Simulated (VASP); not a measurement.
Given:

```
Sn24O47
1.0
    9.64982     0.00000     0.00000
    0.00000     9.64982     0.00000
    0.00000     0.00000     9.71431
Sn O
24 47
Direct
  0.00000   0.00000   0.00000
  0.25000   0.25000   0.16667
  0.00000   0.00000   0.33333
  0.25000   0.25000   0.50000
  0.00000   0.00000   0.66667
  0.25000   0.25000   0.83333
  0.00000   0.50000   0.00000
  0.25000   0.75000   0.16667
  0.00000   0.50000   0.33333
  0.24850   0.74592   0.49877
  0.00000   0.50000   0.66667
  0.25000   0.75000   0.83333
  0.50000   0.00000   0.00000
  0.75000   0.25000   0.16667
  0.50000   0.00000   0.33333
  0.75000   0.25000   0.50000
  0.50000   0.00000   0.66667
  0.75000   0.25000   0.83333
  0.50000   0.50000   0.00000
  0.75000   0.75000   0.16667
  0.49882   0.49599   0.33060
  0.75000   0.75000   0.50000
  0.49621   0.50122   0.66695
  0.75000   0.75000   0.83333
  0.15350   0.15350   0.00000
  0.40350   0.09650   0.16667
  0.09650   0.40350   0.16667
  0.34650   0.34650   0.00000
  0.15350   0.15350   0.33333
  0.40350   0.09650   0.50000
  0.09650   0.40350   0.50000
  0.34205   0.34879   0.33357
  0.15350   0.15350   0.66667
  0.40350   0.09650   0.83333
  0.09650   0.40350   0.83333
  0.34679   0.34256   0.66275
  0.15350   0.65350   0.00000
  0.39871   0.59684   0.16870
  0.09650   0.90350   0.16667
  0.34650   0.84650   0.00000
  0.15757   0.65722   0.32947
  0.09650   0.90350   0.50000
  0.34433   0.85014   0.32885
  0.15642   0.65524   0.66734
  0.39996   0.59207   0.82937
  0.09650   0.90350   0.83333
  0.34497   0.84235   0.67170
  0.65350   0.15350   0.00000
  0.90350   0.09650   0.16667
  0.59650   0.40350   0.16667
  0.84650   0.34650   0.00000
  0.65350   0.15350   0.33333
  0.90350   0.09650   0.50000
  0.59767   0.39868   0.49591
  0.84650   0.34650   0.33333
  0.65350   0.15350   0.66667
  0.90350   0.09650   0.83333
  0.59650   0.40350   0.83333
  0.84650   0.34650   0.66667
  0.65350   0.65350   0.00000
  0.90350   0.59650   0.16667
  0.59650   0.90350   0.16667
  0.84650   0.84650   0.00000
  0.65673   0.65078   0.33459
  0.90350   0.59650   0.50000
  0.59650   0.90350   0.50000
  0.84650   0.84650   0.33333
  0.65120   0.65671   0.67044
  0.90350   0.59650   0.83333
  0.59650   0.90350   0.83333
  0.84650   0.84650   0.66667
```
Cell charge +2.

These are PBE GGA, VASP's PBE PAW potentials (set 64) (plane waves; VASP) values and carry that method's errors. Settings: PREC = Normal, LREAL = Auto, ISYM = 0, NELECT = 376.0, EDIFF = 1E-5, 400 eV cut-off, 1×1×1 Γ-centred mesh, Gaussian smearing of 0.050 eV, potentials Sn O. Starting moments (MAGMOM): 71*0.0282. The cell's moment is fixed (NUPDOWN = 2). This holds the vacancy in a triplet, an excited state: the ground state of the +2 oxygen vacancy is a closed-shell singlet, so the relaxed structure and energies here are not those of the ground state.

At this cut-off the stress carries a Pulay error, which pulls relaxed volumes low. The cell is charged, with a uniform compensating background. The supercell is sampled at Γ alone, which is coarse: total energies, pressure and levels can be off, energies of defects by several tenths of an eV.

**Question.** The ions are relaxed. Which structure does the run end with?

**Answer.** 
```
Sn24O47
1.0
    9.64982     0.00000     0.00000
    0.00000     9.64982     0.00000
    0.00000     0.00000     9.71431
Sn O
24 47
Direct
  0.00441   0.99512   0.99980
  0.24899   0.25020   0.16627
  0.99540   0.00423   0.33145
  0.24900   0.24958   0.49990
  0.99537   0.00422   0.66822
  0.24892   0.25021   0.83354
  0.99959   0.50074   0.99992
  0.25102   0.74878   0.16739
  0.99955   0.49918   0.33355
  0.23343   0.76623   0.49982
  0.99952   0.49928   0.66615
  0.25098   0.74876   0.83232
  0.49903   0.00020   0.99987
  0.75322   0.24648   0.16476
  0.50055   0.00013   0.33359
  0.74934   0.25034   0.49985
  0.50043   0.00016   0.66615
  0.75324   0.24656   0.83486
  0.49839   0.50109   0.99984
  0.74936   0.75059   0.16614
  0.51080   0.48879   0.31994
  0.75015   0.75067   0.49984
  0.51072   0.48882   0.67967
  0.74931   0.75060   0.83346
  0.15350   0.15154   0.99990
  0.40168   0.09640   0.16784
  0.09692   0.40393   0.16692
  0.34662   0.34695   0.99988
  0.15277   0.15402   0.33296
  0.40132   0.09620   0.49986
  0.09478   0.40114   0.49988
  0.34583   0.35291   0.33545
  0.15270   0.15402   0.66681
  0.40159   0.09634   0.83192
  0.09690   0.40396   0.83281
  0.34586   0.35286   0.66434
  0.15442   0.65241   0.99987
  0.40450   0.59504   0.16806
  0.09808   0.90151   0.17030
  0.34735   0.84527   0.99984
  0.16045   0.64795   0.33805
  0.08843   0.91110   0.49983
  0.35172   0.83940   0.33805
  0.16033   0.64802   0.66164
  0.40450   0.59504   0.83158
  0.09810   0.90151   0.82933
  0.35175   0.83926   0.66163
  0.65448   0.15003   0.99980
  0.90415   0.09548   0.16381
  0.60090   0.39864   0.15835
  0.84968   0.34527   0.99985
  0.64998   0.15754   0.33314
  0.90029   0.09930   0.49983
  0.58848   0.41104   0.49983
  0.84209   0.34978   0.33314
  0.64993   0.15756   0.66656
  0.90413   0.09552   0.83582
  0.60092   0.39870   0.84129
  0.84216   0.34978   0.66653
  0.65251   0.65293   0.99982
  0.90326   0.59799   0.16783
  0.59575   0.90278   0.16690
  0.84799   0.84605   0.99981
  0.64666   0.65383   0.33541
  0.90346   0.59835   0.49981
  0.59854   0.90489   0.49987
  0.84556   0.84690   0.33283
  0.64665   0.65379   0.66421
  0.90320   0.59800   0.83191
  0.59573   0.90280   0.83278
  0.84557   0.84688   0.66683
```
Cell charge +2. The cell ends with 2.00 μB, on the first 30 sites 0.02 0.02 0.02 0.02 0.02 0.02 0.02 0.02 0.02 0.03 0.02 0.02 0.02 0.02 0.02 0.02 0.02 0.02 0.02 0.02 0.04 0.02 0.04 0.02 0.03 0.03 0.03 0.03 0.03 0.03 μB.

**Question.** How much energy does the relaxation gain?

**Answer.** The energy (σ→0) changes by -18.5 meV/atom, in 24 ionic steps.

| step | E(σ→0) (eV) | max force (eV/Å) | pressure (GPa) | volume (Å³) |
|---|---|---|---|---|
| 1 | -449.6563 | 2.542 | -7.88 | 904.59 |
| 2 | -450.4039 | 1.913 | -7.17 | 904.59 |
| 3 | -450.4604 | 1.248 | -7.40 | 904.59 |
| 4 | -450.7486 | 0.750 | -7.16 | 904.59 |
| 5 | -450.7535 | 0.766 | -7.12 | 904.59 |
| 6 | -450.8703 | 0.386 | -6.95 | 904.59 |
| 7 | -450.8738 | 0.429 | -6.92 | 904.59 |
| 8 | -450.9210 | 0.245 | -6.79 | 904.59 |
| 9 | -450.9218 | 0.278 | -6.77 | 904.59 |
| 10 | -450.9492 | 0.166 | -6.78 | 904.59 |
| 11 | -450.9500 | 0.196 | -6.78 | 904.59 |
| 12 | -450.9625 | 0.108 | -6.82 | 904.59 |
| 13 | -450.9626 | 0.116 | -6.83 | 904.59 |
| 14 | -450.9675 | 0.103 | -6.84 | 904.59 |
| 15 | -450.9675 | 0.103 | -6.84 | 904.59 |
| 16 | -450.9702 | 0.052 | -6.84 | 904.59 |
| 17 | -450.9702 | 0.057 | -6.84 | 904.59 |
| 18 | -450.9715 | 0.040 | -6.84 | 904.59 |
| 19 | -450.9715 | 0.041 | -6.84 | 904.59 |
| 20 | -450.9723 | 0.048 | -6.83 | 904.59 |
| 21 | -450.9724 | 0.054 | -6.83 | 904.59 |
| 22 | -450.9726 | 0.057 | -6.84 | 904.59 |
| 23 | -450.9726 | 0.031 | -6.84 | 904.59 |
| 24 | -450.9727 | 0.014 | -6.84 | 904.59 |

The cell is a supercell with a defect, built from SnO2 (rutile): vac_O, charge +2.
